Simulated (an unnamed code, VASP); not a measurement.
**SnS (honeycomb SnS bilayer, AA') in two plane-wave programs**

Aim: how closely do two programs agree when they are given the same cell, functional and k mesh? The structure shown is the start of the unnamed-code relaxation below; VASP solves that cell, so the two are compared at the walk's first step.

Method: plane waves, with VASP 6.6.1 beside it; PBEsol with D3(BJ), in the unnamed code.

**1. Starting point**

The cell holds 4 atoms: 2 S and 2 Sn. Its edges and angles: a = 3.750 Å, b = 3.750 Å, c = 42.820 Å, α = 90.0°, β = 90.0°, γ = 120.0°. Vacuum lies along c.

**2. The unnamed code: relaxation, PBEsol with D3(BJ)**

The unnamed code runs on its PAW soft_1 files.

The two programs are compared at the cell with which this relaxation starts, whose forces are those of its first step.

input.yaml reads:

```yaml
crystal:
  lattice:
    - [3.75, 0.0, 0.0]
    - [-1.875, 3.2475952642, 0.0]
    - [0.0, 0.0, 42.8200000001]
  atoms:
    - { symbol: S, position: [0.6666666667, 0.3333333333, 0.4308734236] }
    - { symbol: Sn, position: [0.3333333333, 0.6666666667, 0.4649696404] }
    - { symbol: S, position: [0.3333333333, 0.6666666667, 0.5350303596] }
    - { symbol: Sn, position: [0.6666666667, 0.3333333333, 0.5691265764] }
  periodic: [true, true, false]
kpoints:
  mp_grid: { grid: [12, 12, 1] }
hamiltonian:
  xc: pbesol
  dispersion: d3bj
  pseudopotentials: { kind: paw, paw: { folder: soft_1 }, xc_functional: pbe }
scf:
  occupations: { method: fermi_dirac, width: 0.05 }
  convergence: { dr2_threshold: 1.0e-09 }
relax:
  f_tol: 0.004
  max_steps: 90
  cell: {}
output:
  write_potential: true
  write_density: true
  volumetric_format: npy
```

Launch:

```console
> dft run input.yaml --threads 4 --pin off --max-ram 6144MiB --backend cpu --events-out ev --progress --plain --runs-dir out
```

Numbers of over 12 decimals in the logs are rounded to 6 here.

The program printed:

```text
Warning: relax.cell: scf.convergence.dr2_threshold = 1e-9 eV is looser than the 1.57824297309e-10 eV advised for a relaxation that steers and ends on the stress (1e-10 eV for each atom of the cell: 4, times the square of relax.cell.stress_2d_tol = 0.05 N/m over 15.9 Å (the atoms' height at the walk's start and 5 Å past either face), 3.141e-2 GPa, over a crystal's default 0.05). What an SCF threshold leaves in a stress goes as its square root, and in the free energy as the threshold itself, and one threshold admits the most on a small cell: [figures from the program's tests cut] Set scf.convergence.dr2_threshold to 1.57824297309e-10 eV or tighter. [rest of the remark cut]
Engine: dft, aarch64-unknown-linux-gnu
Pseudopotentials: kind: paw
Pseudopotential: S, paw, valence charge 6, recommended cutoff 420 eV (normal), soft_1/S.paw
Pseudopotential: Sn, paw, valence charge 14, recommended cutoff 420 eV (normal), soft_1/Sn.paw
Functional definition: PBEsol
  exchange = pbesol_x
  correlation = pbesol_c
Crystal: 4 atoms, lattice volume = 521.483 Å³
Basis set: ecut = 420 eV, 10235 PW (Γ), exchange–correlation on 54×54×576 points (8 copies of the dense FFT grid, shifted against one another)
Bands: 24, of which v1, the nominal top of the filled ones, is band 20 counted from 1 (19 counted from 0)
Symmetry: 6 space group operations
Space group: P3m1 (ITA 156), of the structure as read, at distance tolerance 8.0e-5 Å
k-points: 19 of 144 (time reversal used)
Non-local potential: S, projectors of the file, l = 0: 2, l = 1: 2, l = 2: 1
Non-local potential: Sn, projectors of the file, l = 0: 2, l = 1: 2, l = 2: 2, l = 3: 1
PAW form: soft (Blöchl's): semilocal exchange-correlation on the pseudo side does not see the compensation charge
PAW frozen core: S, regenerated for the run's functional, and the local potential with it (the file was generated under x = pbe(κ = 0.804, μ = 0.219515), c = pbe(β = 0.066725))
PAW frozen core: Sn, regenerated for the run's functional, and the local potential with it (the file was generated under x = pbe(κ = 0.804, μ = 0.219515), c = pbe(β = 0.066725))
PAW one-centre angular grid: S, 110 points (default); XC on 64 Gauss nodes
PAW one-centre angular grid: Sn, 590 points (default); XC on 64 Gauss nodes
Initial density: superposition of atomic densities (neutral atoms: chi_scale 0, normalization atom)
Initial wavefunctions: pseudopotential atomic-orbital guess
Functional: x = pbesol(κ = 0.804, μ = 0.123457), c = pbesol(β = 0.046)
SCF iter   1: F=—  HF=-13671.983132 eV  |F-HF|=—  |Δ(HF+E_count)|=         —  Δρ=1.52e-2  dr2=4.82e0  ethr=3.10e-3  ⟨swp⟩=16.6  Hψ=3792  notcnv=0
preconditioner: auto → Resta (q_TF=auto, 1.778 Å⁻¹)  ε∞=1.4  [insulator: Δε(μ)=1.372 eV  Ē_g=15.827 eV  σ=0.050 eV  W_gap=1.00  n_scr=24 (ndim 8)  ℏωp=10.3 eV  f_vac=0.757  D(μ)=0.00/eV (n_scr^D=0)  ε∞_Penn≈1.4  vacuum switching on, ρ_ref=1.8e-2 e/Å³]
SCF iter   2: F=—  HF=-13678.185121 eV  |F-HF|=—  |Δ(HF+E_count)|=    6.20e0  Δρ=3.67e-2  dr2=2.77e2  ethr=3.10e-3  ⟨swp⟩=7.9  Hψ=1581  notcnv=0  defer=2  recentre
preconditioner: auto → LDOS  [metal: Δε(μ)=0.009 eV  Ē_g=5.993 eV  σ=0.050 eV  W_gap=0.05  n_scr=24 (ndim 8)  ℏωp=6.9 eV  f_vac=0.761  D(μ)=5.57/eV (n_scr^D=18)  β→1.0]
SCF iter   3: F=—  HF=-13671.718879 eV  |F-HF|=—  |Δ(HF+E_count)|=    6.47e0  Δρ=1.23e-2  dr2=3.36e0  ethr=3.10e-3  ⟨swp⟩=6.7  Hψ=1536  notcnv=0
SCF iter   4: F=—  HF=-13671.375695 eV  |F-HF|=—  |Δ(HF+E_count)|=   3.43e-1  Δρ=7.92e-3  dr2=1.00e0  ethr=3.10e-3  ⟨swp⟩=3.5  Hψ=739  notcnv=0
SCF iter   5: F=—  HF=-13671.211421 eV  |F-HF|=—  |Δ(HF+E_count)|=   1.64e-1  Δρ=1.34e-3  dr2=4.09e-2  ethr=2.51e-3  ⟨swp⟩=4.2  Hψ=895  notcnv=0
SCF iter   6: F=—  HF=-13671.211645 eV  |F-HF|=—  |Δ(HF+E_count)|=   2.24e-4  Δρ=5.75e-4  dr2=3.23e-2  ethr=1.02e-4  ⟨swp⟩=3.1  Hψ=999  notcnv=0
SCF iter   7: F=—  HF=-13671.210596 eV  |F-HF|=—  |Δ(HF+E_count)|=   1.05e-3  Δρ=3.47e-4  dr2=1.62e-2  ethr=8.07e-5  ⟨swp⟩=1.2  Hψ=470  notcnv=0
SCF iter   8: F=—  HF=-13671.210027 eV  |F-HF|=—  |Δ(HF+E_count)|=   5.69e-4  Δρ=2.27e-4  dr2=9.24e-3  ethr=4.06e-5  ⟨swp⟩=1.3  Hψ=501  notcnv=0
SCF iter   9: F=—  HF=-13671.209532 eV  |F-HF|=—  |Δ(HF+E_count)|=   4.94e-4  Δρ=1.44e-4  dr2=3.68e-3  ethr=2.31e-5  ⟨swp⟩=1.7  Hψ=541  notcnv=0
SCF iter  10: F=—  HF=-13671.209252 eV  |F-HF|=—  |Δ(HF+E_count)|=   2.80e-4  Δρ=3.08e-5  dr2=2.79e-5  ethr=9.21e-6  ⟨swp⟩=2.2  Hψ=560  notcnv=0
[...]
SCF iter   7: F=—  HF=-13671.424775 eV  |F-HF|=—  |Δ(HF+E_count)|=   8.01e-9  Δρ=1.03e-6  dr2=8.19e-9  ethr=1.86e-10  ⟨swp⟩=3.6  Hψ=798  notcnv=0
SCF iter   8: F=—  HF=-13671.424775 eV  |F-HF|=—  |Δ(HF+E_count)|=   2.36e-9  Δρ=3.93e-7  dr2=1.24e-9  ethr=2.05e-11  ⟨swp⟩=3.1  Hψ=980  notcnv=0
SCF iter   9: F=-13671.424775 eV  HF=-13671.424775 eV  |F-HF|=9.46e-11  |Δ(HF+E_count)|=  4.37e-11  Δρ=1.69e-7  dr2=1.91e-10  ethr=2.50e-12  ⟨swp⟩=12.2  Hψ=3680  notcnv=0
SCF 7 converged in 9 iterations: F = -13671.424775 eV  dr2 = 1.91e-10
relax step   7: F+E_penalty+E_count = -13671.42477549 eV  Δ(F+E_penalty+E_count) = -7.093e-5 eV  max|allowed force component| = 1.183e-3 eV/Å  Δτ_max = 0.0065 Å  P = -0.003 N/m  Ω = 487.410 Å³  energy of the carried Pulay correction = +6.831e-4 eV  fix = [c, alpha, beta]  reactions: c -0.000 N/m  (9 SCF iters, accepted)
Basis set: ecut = 420 eV, 9359 PW (Γ), exchange–correlation on 50×50×576 points (8 copies of the dense FFT grid, shifted against one another)
Initial wavefunctions: pseudopotential atomic-orbital guess (no wavefunctions were taken with the density)
iter 1 solved again at ethr=1.17e-6 eV; its pass at ethr=3.10e-3 eV (dr2=4.69e-4 eV) is discarded
SCF iter   1: F=—  HF=-13671.424119 eV  |F-HF|=—  |Δ(HF+E_count)|=         —  Δρ=3.11e-5  dr2=1.69e-6  ethr=1.17e-6  ⟨swp⟩=5.2  Hψ=5473  notcnv=0
eigensolver tolerance schedule: the retry pair's looser diagonalisation over-reported the residual by 276.37 of it (diagonalisation noise at 0.12 of the residual, at the tolerance the schedule requests for it); recorded, not acted on — ethr = c·dr2/N_el stays at c = 1.0e-1
preconditioner: auto → Resta (q_TF=auto, 1.799 Å⁻¹)  ε∞=1.8  [insulator: Δε(μ)=1.263 eV  Ē_g=8.186 eV  σ=0.050 eV  W_gap=1.00  n_scr=24 (ndim 8)  ℏωp=7.5 eV  f_vac=0.746  D(μ)=0.00/eV (n_scr^D=0)  ε∞_Penn≈1.8  vacuum switching on, ρ_ref=4.9e-3 e/Å³]
SCF iter   2: F=—  HF=-13671.424187 eV  |F-HF|=—  |Δ(HF+E_count)|=   6.74e-5  Δρ=1.29e-5  dr2=3.56e-7  ethr=4.22e-9  ⟨swp⟩=4.0  Hψ=1326  notcnv=0
SCF iter   3: F=—  HF=-13671.424187 eV  |F-HF|=—  |Δ(HF+E_count)|=   2.45e-7  Δρ=7.18e-6  dr2=7.74e-7  ethr=8.89e-10  ⟨swp⟩=3.7  Hψ=987  notcnv=0
SCF iter   4: F=—  HF=-13671.424187 eV  |F-HF|=—  |Δ(HF+E_count)|=   4.29e-8  Δρ=3.08e-6  dr2=4.76e-8  ethr=8.89e-10  ⟨swp⟩=2.5  Hψ=585  notcnv=0
SCF iter   5: F=—  HF=-13671.424187 eV  |F-HF|=—  |Δ(HF+E_count)|=   9.31e-9  Δρ=8.88e-7  dr2=1.11e-9  ethr=1.19e-10  ⟨swp⟩=3.2  Hψ=765  notcnv=0
SCF iter   6: F=-13671.424187 eV  HF=-13671.424187 eV  |F-HF|=3.42e-10  |Δ(HF+E_count)|=   1.24e-9  Δρ=1.73e-7  dr2=4.41e-10  ethr=2.50e-12  ⟨swp⟩=17.9  Hψ=4540  notcnv=0
SCF 8 converged in 6 iterations: F = -13671.424187 eV  dr2 = 4.41e-10
relax step   8: F+E_penalty+E_count = -13671.42418697 eV  Δ(F+E_penalty+E_count) = +5.885e-4 eV  max|allowed force component| = 1.458e-3 eV/Å  Δτ_max = 0.0000 Å  P = -0.007 N/m  Ω = 487.410 Å³  fix = [c, alpha, beta]  reactions: c -0.000 N/m  stress off target by 6.58e-3 N/m on what of the cell is left free  SCF on the basis re-selected at this cell (its energy is not comparable with the rows above)  (6 SCF iters)
basis re-selected at this cell: Δ(F+E_penalty+E_count) = +5.885e-4 eV, ΔP = -0.004 N/m vs the last step (what re-selecting the basis moved, of the pressure what is left beyond the Pulay correction that the steps carried, after the strain that the cell walked since its last selection, with what the two solves' SCF thresholds leave and, on support functions, any second-order correction that the steps lacked; it is no measure of the basis error at this ecutwfc). The dense FFT grid was sized anew with the basis: this SCF ran on 25×25×288 points, the steps before it on 27×27×288, so part of this shift can come from that change (see relax.cell in the input reference). [rest of the remark cut]
WARN: The output density's exchange-correlation potential varies sharply where the density is thin. Do not read a vacuum level from v_tot or v_xc, or from such a field of the output density. On a cell that repeats whose density bears no net charge and no dipole along the vacuum's axis use v_es (v_loc + v_h of the components); under efield.dipole_correction with no amplitude use v_es + v_field, which holds any externa [...]
SCF converged after 6 iterations
Free energy (F): -13671.424187 eV
Harris-Foulkes:  -13671.424187 eV  (|F-HF|=3.42e-10)
Internal energy: -13671.424186 eV  (E = F + TS)
E sigma→0 (E₀):  -13671.424187 eV
Entropy (-TS):   -0.000001 eV (-0.000 meV/atom)
Fermi energy:    -4.952696 eV
--- Per-component energies (eV) ---
  E_band       = -738.549739
  E_kinetic    = 544.747719
  E_local      = -99681.306791  (includes V_loc(G=0)·N_el)
  E_nonlocal   = 364.299759
  E_hartree    = 49511.172537
  E_xc         = -424.197701
  E_vxc        = -324.043847  (∫ρ·V_xc dr)
  E_paw        = -9775.194931  (= ΣΔE_a)
  E_vpaw       = -664.589121  (= ΣTr[D̂ρ^β])
  E_aug_tail   = 0.000581  (compensation charges beyond the density's cutoff)
  E_ewald      = 45789.131758
  E_disp       = -0.770696  (pairwise vdW)
  E_core_change = 0.693578  (= ΣΔE_core)
  E_smearing   = -0.000001  (= −TS)
  E_closure    = -0.000000  (closes the sum)
  Σ components = -13671.424187   (vs F -13671.424187, Δ=0.00e0)
--- Forces (eV/Å), atoms counted from 1 ---
  atom   1  S     -0.00000000    -0.00000000    -0.00002269
  atom   2  Sn     0.00000000     0.00000000     0.00145811
  atom   3  S      0.00000000     0.00000000    -0.00140636
  atom   4  Sn    -0.00000000    -0.00000000    -0.00002771
  max |Σ_I F_I| component: 1.35e-6 eV/Å
--- 2D stress c σ (N/m, compression-positive) ---
       -0.006584      -0.000000      -0.000000
       -0.000000      -0.006584      -0.000000
       -0.000000      -0.000000      -0.000000
  P = ½ c Tr σ = -0.0066 N/m
--- Band table (eV; the first three rows and the last of 19) ---
  k-point 0: bands = [... 16 lower, -6.8538, -6.0717, -6.0717, -5.9226, -3.4586, -2.3884, -1.1421, -0.6588]
  k-point 1: bands = [... 16 lower, -6.9513, -6.5676, -6.1697, -5.8303, -3.1065, -2.0633, -1.1191, -0.9711]
  k-point 2: bands = [... 16 lower, -7.1986, -7.0650, -6.4184, -5.7188, -2.8067, -1.9786, -1.6734, -0.7776]
  k-point 18: bands = [... 16 lower, -8.7936, -7.8961, -6.9259, -6.0824, -4.3583, -3.4524, -2.4380, -1.7843]
  the weakly bound empty levels are not read free of the cell's end (no_gap_told)
--- Relaxed structure (7 steps of the walk, 7 accepted, 1 SCFs on fresh bases) ---
  F+E_penalty+E_count = -13671.42418697 eV   max|allowed force component| = 1.458e-3 eV/Å   (the final SCF, on the basis selected at the relaxed cell)
  cell:  # Å, volume = 487.4097 Å³
    - [3.625421, 0, 0]
    - [-1.812710, 3.139707, 0]
    - [0, 0, 42.8200000001]
  atoms:
    - { symbol: S, position: [0.666667, 0.333333, 0.422713] }
    - { symbol: Sn, position: [0.333333, 0.666667, 0.457437] }
    - { symbol: S, position: [0.333333, 0.666667, 0.542500] }
    - { symbol: Sn, position: [0.666667, 0.333333, 0.577350] }
```

Run time: 46 s. Hardware: 4 threads of Arm Neoverse V2, shared host; peak memory 0.8 GiB.

The column dr2 measures how far the density is from self-consistency, as an energy; F and HF (Harris–Foulkes) agree once it is small.

(Part 1 of 2 ends here.)

[Lines on the potential files, build, host, timing and source positions are cut from VASP's logs without a mark.]

[Logs are printed without paths, hosts, clocks, repeated set-up lines and the standing remarks that a program may print on its own settings, such as how far it seeks lower states.]

[Hosts, paths, dates, database ids (printed as entryN), source tags and the programs' standing remarks are cut or masked in the printed files.]

[VASP runs that did not converge can be left out without a line of their own.]
